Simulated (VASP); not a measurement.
# Li3Y5 (I4/mmm) in VASP: relaxation of volume and atoms at fixed shape with PBEsol

Aim: the relaxation of volume and atoms at fixed shape of Li3Y5 with PBEsol.

All numbers are computed with VASP 6.6.1; they aren't measurements. Logs are shortened: lines on timing, memory, paths and dates and some standing lists are left out, and cuts for length are marked.

### 1 The cell of the first run

Symmetry: I4/mmm, No. 139, tetragonal system. Conventional cell: a = 6.843 Å, b = 6.843 Å, c = 9.678 Å, α = 90.00°, β = 90.00°, γ = 90.00°. Y (site symmetry 2/m) has 6 Y at 3.42 Å and 6 Li at 3.42 Å within 4.5 Å. Within 4.5 Å of Y (site symmetry 4/mmm) lie 8 Y at 3.42 Å and 4 Li at 3.42 Å. Within 4.5 Å of Li (site symmetry mmm) lie 10 Y at 3.42 Å and 2 Li at 3.42 Å. Li (site symmetry 4/mmm) has 8 Y at 3.42 Å and 4 Li at 3.42 Å within 4.5 Å.

### 2 Relaxation of volume and atoms at fixed shape, PBEsol

The input, INCAR:

```
ALGO     = Normal         # electronic algorithm
EDIFF    = 1E-7           # SCF threshold, eV
EDIFFG   = -0.03          # ionic threshold
ENCUT    = 750            # plane-wave cutoff, eV
GGA      = PS             # functional
GGA_COMPAT= False        
IBRION   = 2              # ionic algorithm
ISIF     = 8              # what is computed and relaxed
ISMEAR   = -1             # smearing method
LASPH    = True           # aspherical terms in the spheres
LCHARG   = False          # write CHGCAR
LREAL    = False          # projectors in reciprocal space
LWAVE    = False          # write WAVECAR
NELM     = 120            # most SCF steps
NELMIN   = 4            
NSW      = 80             # ionic steps
PREC     = Accurate       # precision mode
SIGMA    = 0.1            # smearing width, eV
```

The input, KPOINTS:

```
k-points
0
Gamma
  4 4 4
```

The input, POSCAR:

```
Li3Y5
1.0
    0.0000000000      4.8387500000      4.8387500000
    4.8387500000      0.0000000000      4.8387500000
    4.8387500000      4.8387500000      0.0000000000
Y Li
5 3
Direct
    0.0000000000      0.0000000000      0.0000000000
    0.0000000000      0.5000000000      0.0000000000
    0.0000000000      0.5000000000      0.5000000000
    0.5000000000      0.0000000000      0.0000000000
    0.5000000000      0.5000000000      0.5000000000
    0.0000000000      0.0000000000      0.5000000000
    0.5000000000      0.0000000000      0.5000000000
    0.5000000000      0.5000000000      0.0000000000
```

Potentials or basis: VASP PAW PBE potentials, release 64 (Y_sv, Li_sv).

Run with:

```bash
> cat potpaw_PBE.64/Y_sv/POTCAR potpaw_PBE.64/Li_sv/POTCAR > POTCAR
> mpirun -np 1 vasp_std > vasp.out
```

OUTCAR:

```text
EDIFF = 1E-7
   EDIFFG = -0.03
   ENCUT = 750
   GGA = PS
   IBRION = 2
   ISIF = 8
   ISMEAR = -1
   LASPH = True
   LREAL = False
   NELM = 120
   NELMIN = 4
   NSW = 80
   PREC = Accurate

 ion  position               nearest neighbor table
   1  0.000  0.000  0.000-   2 3.42   4 3.42   6 3.42   3 3.42   6 3.42   7 3.42   2 3.42   3 3.42
                             8 3.42   4 3.42   7 3.42   8 3.42
   2  0.000  0.500  0.000-   1 3.42   3 3.42   8 3.42   3 3.42   5 3.42   6 3.42   1 3.42   4 3.42
                             6 3.42   4 3.42   5 3.42   8 3.42
   3  0.000  0.500  0.500-   2 3.42   5 3.42   6 3.42   1 3.42   2 3.42   8 3.42   1 3.42   6 3.42
                             7 3.42   5 3.42   7 3.42   8 3.42
   4  0.500  0.000  0.000-   1 3.42   7 3.42   8 3.42   5 3.42   6 3.42   7 3.42   2 3.42   5 3.42
                             8 3.42   1 3.42   2 3.42   6 3.42
   5  0.500  0.500  0.500-   3 3.42   7 3.42   8 3.42   2 3.42   4 3.42   8 3.42   4 3.42   6 3.42
                             7 3.42   2 3.42   3 3.42   6 3.42
   6  0.000  0.000  0.500-   1 3.42   3 3.42   1 3.42   2 3.42   4 3.42   2 3.42   3 3.42   5 3.42
                             4 3.42   5 3.42
   7  0.500  0.000  0.500-   4 3.42   5 3.42   1 3.42   4 3.42   3 3.42   5 3.42   1 3.42   3 3.42

   8  0.500  0.500  0.000-   2 3.42   4 3.42   5 3.42   3 3.42   5 3.42   1 3.42   4 3.42   1 3.42
                             2 3.42   3 3.42

  LATTYP: Found a face centered cubic cell.
 ALAT       =     9.6775000000

  Lattice vectors:

 A1 = (   0.0000000000,   4.8387500000,   4.8387500000)
 A2 = (   4.8387500000,   0.0000000000,   4.8387500000)
 A3 = (   4.8387500000,   4.8387500000,   0.0000000000)

Analysis of symmetry for initial positions (statically):
=====================================================================
 Subroutine PRICEL returns:
 Original cell was already a primitive cell.

 Routine SETGRP: Setting up the symmetry group for a
 face centered cubic supercell.

 Subroutine GETGRP returns: Found 16 space group operations
 (whereof  4 operations were pure point group operations)
 out of a pool of 48 trial point group operations.

The static configuration has the point symmetry C_2h.
 The point group associated with its full space group is D_4h.

Analysis of symmetry for dynamics (positions and initial velocities):
=====================================================================
 Subroutine PRICEL returns:
 Original cell was already a primitive cell.

 Routine SETGRP: Setting up the symmetry group for a
 face centered cubic supercell.

 Subroutine GETGRP returns: Found 16 space group operations
 (whereof  4 operations were pure point group operations)
 out of a pool of 48 trial point group operations.

The dynamic configuration has the point symmetry C_2h.
 The point group associated with its full space group is D_4h.

 Subroutine INISYM returns: Found 16 space group operations
 (whereof  4 operations are pure point group operations),
 and found     1 'primitive' translations

----------------------------------------------------------------------------------------

                                     Primitive cell

  volume of cell :     226.5842

  direct lattice vectors                    reciprocal lattice vectors
     0.000000000  4.838750000  4.838750000    -0.103332472  0.103332472  0.103332472
     4.838750000  0.000000000  4.838750000     0.103332472 -0.103332472  0.103332472
     4.838750000  4.838750000  0.000000000     0.103332472  0.103332472 -0.103332472

  length of vectors
     6.843025875  6.843025875  6.843025875     0.178977092  0.178977092  0.178977092

  position of ions in fractional coordinates (direct lattice)
     0.000000000  0.000000000  0.000000000
     0.000000000  0.500000000  0.000000000
     0.000000000  0.500000000  0.500000000
     0.500000000  0.000000000  0.000000000
     0.500000000  0.500000000  0.500000000
     0.000000000  0.000000000  0.500000000
     0.500000000  0.000000000  0.500000000
     0.500000000  0.500000000  0.000000000

  ion indices of the primitive-cell ions
   primitive index   ion index
                 1           1
                 2           2
                 3           3
                 4           4
                 5           5
                 6           6
                 7           7
                 8           8

----------------------------------------------------------------------------------------

 KPOINTS: k-points

Automatic generation of k-mesh.
 Grid dimensions read from file:
 generate k-points for:    4    4    4

 Generating k-lattice:

  Cartesian coordinates                     Fractional coordinates (reciprocal lattice)
    -0.025833118  0.025833118  0.025833118     0.250000000  0.000000000  0.000000000
     0.025833118 -0.025833118  0.025833118     0.000000000  0.250000000  0.000000000
     0.025833118  0.025833118 -0.025833118     0.000000000  0.000000000  0.250000000

  Length of vectors
     0.044744273  0.044744273  0.044744273

  Shift w.r.t. Gamma in fractional coordinates (k-lattice)
     0.000000000  0.000000000  0.000000000

 Subroutine IBZKPT returns following result:
 ===========================================

 Found     13 irreducible k-points:

 Following reciprocal coordinates:
            Coordinates               Weight
  0.000000  0.000000  0.000000      1.000000
  0.250000  0.000000  0.000000      8.000000
  0.500000  0.000000  0.000000      4.000000
  0.250000  0.250000  0.000000      4.000000
  0.000000  0.250000  0.250000      2.000000
  0.500000  0.250000  0.000000     16.000000
  0.000000  0.500000  0.250000      8.000000
 -0.250000  0.250000  0.000000      8.000000
  0.000000 -0.250000  0.250000      4.000000
  0.500000  0.500000  0.000000      2.000000
  0.000000  0.500000  0.500000      1.000000
 -0.250000  0.500000  0.250000      4.000000
  0.500000  0.250000 -0.250000      2.000000
   k-points           NKPTS =     13   k-points in BZ     NKDIM =     13   number of bands    NBANDS=     38
   number of dos      NEDOS =    301   number of ions     NIONS =      8
   total plane-waves  NPLWV = 262144
   dimension x,y,z NGX =    64 NGY =   64 NGZ =   64
   dimension x,y,z NGXF=   128 NGYF=  128 NGZF=  128
   ions per type =               5   3
   NGX,Y,Z   is equivalent  to a cutoff of  15.55, 15.55, 15.55 a.u.
   NGXF,Y,Z  is equivalent  to a cutoff of  31.10, 31.10, 31.10 a.u.
 SYSTEM =  unknown system
   PREC   = accura    normal or accurate (medium, high low for compatibility)
   ISTART =      0    job   : 0-new  1-cont  2-samecut
   ICHARG =      2    charge: 1-file 2-atom 10-const
   ISPIN  =      1    spin polarized calculation?
   LNONCOLLINEAR =      F non collinear calculations
   LSORBIT =      F    spin-orbit coupling
   LASPH  =      T    aspherical Exc in radial PAW
   ENCUT  =  750.0 eV  55.12 Ry    7.42 a.u.  15.28 15.28 15.28*2*pi/ulx,y,z
   NELM   =    120;   NELMIN=  4; NELMDL= -5     # of ELM steps
   EDIFF  = 0.1E-06   stopping-criterion for ELM
   LREAL  =      F    real-space projection
   EDIFFG = -.3E-01   stopping-criterion for IOM
   NSW    =     80    number of steps for IOM
   IBRION =      2    ionic relax: 0-MD 1-quasi-New 2-CG
   NFREE  =      1    steps in history (QN), initial steepest desc. (CG)
   ISIF   =      8    stress and relaxation
   ISYM   =      2    0-nonsym 1-usesym 2-fastsym
   POTIM  = 0.5000    time-step for ionic-motion
   TEBEG  =    0.0;   TEEND  =   0.0 temperature during run
   PSTRESS=    0.0 pullay stress
   NELECT =      64.0000    total number of electrons
   NUPDOWN=      -1.0000    fix difference up-down
   EMIN   =  10.00;   EMAX   =-10.00  energy-range for DOS
   EFERMI =   0.00;   METHOD = LEGACY
   ISMEAR =    -1;   SIGMA  =   0.10  broadening in eV -4-tet -1-fermi 0-gaus
   EFERMI_NEDOS =   21; number of points for ismear=-14 and -15
   IALGO  =     38    algorithm
   IMIX   =      4    mixing-type and parameters
     AMIX     =   0.40;   BMIX     =  1.00
     AMIX_MAG =   1.60;   BMIX_MAG =  1.00
  volume/ion in A,a.u.               =      28.32       191.13
  Fermi-wavevector in a.u.,A,eV,Ry     =   1.074134  2.029818 15.697899  1.153763
  Thomas-Fermi vector in A             =   2.209953
   LORBIT       =      0    0 simple, 1 ext, 2 COOP (PROOUT), +10 PAW based schemes
   GGA     = PS    functional components
   LHFCALC =     F    Hartree Fock is set to
   AEXX    =    0.0000 exact exchange contribution
   IVDW    =     0    specifies the selected vdW correction
   LEPSILON=     F    determine dielectric tensor
   LRPA    =     F    only Hartree local field effects (RPA)
 conjugate gradient relaxation of ions
 non-spin polarized calculation
  energy-cutoff  :      750.00
  volume of cell :      226.58
 maximum number of plane-waves:     10574
 NGX is ok and might be reduce to    64
   NGX = 31   NGY = 31   NGZ = 31

--------------------------------------- Ionic step        1  -------------------------------------------

 number of electron      64.0000006 magnetization

 Free energy of the ion-electron system (eV)
  ---------------------------------------------------
  ext. energy  EPLUGINS =         0.00000000
  ---------------------------------------------------
  free energy    TOTEN  =       -38.39595777 eV

  energy without entropy =      -37.95708030  energy(sigma->0) =      -38.17651904

------------------------ aborting loop because EDIFF is reached ----------------------------------------

  FORCE on cell =-STRESS in cart. coord.  units (eV):
  Direction    XX          YY          ZZ          XY          YZ          ZX
  --------------------------------------------------------------------------------------
  -------------------------------------------------------------------------------------
  Total       -2.4772860     -0.7131793     -0.7131793     -0.0000000      0.0000000     -0.0000000
  in kB      -17.5168971     -5.0428928     -5.0428928     -0.0000000      0.0000000     -0.0000000
  external PRESSURE =      -9.2008943 kB  Pullay stress =       0.0000000 kB
[... 69 lines left out ...]
  energy  without entropy=      -37.9839363586  energy(sigma->0) =      -38.19969183

--------------------------------------- Ionic step        3  -------------------------------------------

 number of electron      64.0000003 magnetization

 Free energy of the ion-electron system (eV)
  ---------------------------------------------------
  ext. energy  EPLUGINS =         0.00000000
  ---------------------------------------------------
  free energy    TOTEN  =       -38.41696789 eV

  energy without entropy =      -37.98839422  energy(sigma->0) =      -38.20268105

 E-fermi :   2.3342     XC(G=0):  -8.9470

 val. band max:        2.3227944160   @ k =   0.0000   0.5000   0.5000
 cond. band min:       2.3593572909   @ k =   0.2500   0.0000   0.0000
 fundamental gap:      0.0365628748
 Fermi energy:         2.3341704809

 k-point     1 :       0.0000    0.0000    0.0000
  band No.  band energies     occupation
      1     -42.9575      2.00000
      2     -42.6060      2.00000
      3     -42.6058      2.00000
      4     -40.4086      2.00000
      5     -40.3592      2.00000
      6     -40.3592      2.00000
[... 557 lines left out ...]
  FREE ENERGIE OF THE ION-ELECTRON SYSTEM (eV)
  ---------------------------------------------------
  free  energy   TOTEN  =       -38.4169678852 eV

  energy  without entropy=      -37.9883942209  energy(sigma->0) =      -38.20268105

 reached required accuracy - stopping structural energy minimisation
```

Wall time 11 min (1 thread of Intel Xeon 6975P-C (Granite Rapids), shared host); peak memory 0.69 GiB.

What came out:

| Item | Value |
| --- | --- |
| Free energy | -38.4170 eV |
| Relaxed volume | 27.40 Å³/atom |
| Relaxed cell | a = 6.768 Å, b = 6.768 Å, c = 6.768 Å, α = 60.00°, β = 60.00°, γ = 60.00° |
| Space group after relaxing (to 0.1 Å) | I4/mmm (No. 139) |
| Energy gained by relaxing | 2.6 meV/atom |
| Ionic steps | 3 |
| Pressure after relaxing | 0.0 GPa |
| Band gap on the k mesh | zero (bands 32 and 33 overlap by 0.23 eV) |

Stress tensor (GPa, compression positive):
```
-0.89  0.00  0.00
 0.00  0.47  0.00
 0.00  0.00  0.47
```

The path:
```csv
step,energy change (eV),largest force (eV/Å),pressure (GPa),volume (Å³)
1,0.0000,0.0000,-0.92,226.58
2,-0.0195,0.0000,-0.26,221.29
3,-0.0210,0.0000,0.02,219.18
```

Final structure:
```
Y Li
1.0
     0.00000    4.78548    4.78548
     4.78548    0.00000    4.78548
     4.78548    4.78548    0.00000
Y Li
5 3
Direct
  0.00000 0.00000 0.00000
  0.00000 0.50000 0.00000
  0.00000 0.50000 0.50000
  0.50000 0.00000 0.00000
  0.50000 0.50000 0.50000
  0.00000 0.00000 0.50000
  0.50000 0.00000 0.50000
  0.50000 0.50000 0.00000
```

Levels at points of the mesh, in eV from the Fermi level:
```csv
k point,band 29,band 30,band 31,band 32,band 33,band 34,band 35,band 36
"(0.00, 0.00, 0.00)",-1.21,-0.78,-0.22,-0.17,0.43,0.43,0.47,0.47
"(0.50, 0.00, 0.00)",-0.69,-0.64,-0.51,-0.18,-0.02,0.15,0.19,0.54
"(0.50, 0.50, 0.00)",-1.12,-0.54,-0.09,0.11,0.26,0.50,1.03,1.12
"(0.00, 0.50, 0.50)",-0.69,-0.59,-0.19,-0.12,-0.12,-0.01,0.15,0.56
```

Caveat: the PAW data sets were made with another functional, which shifts forces and pressure a little.

The gap in the log of VASP goes by the Fermi energy; the results here count the filled bands.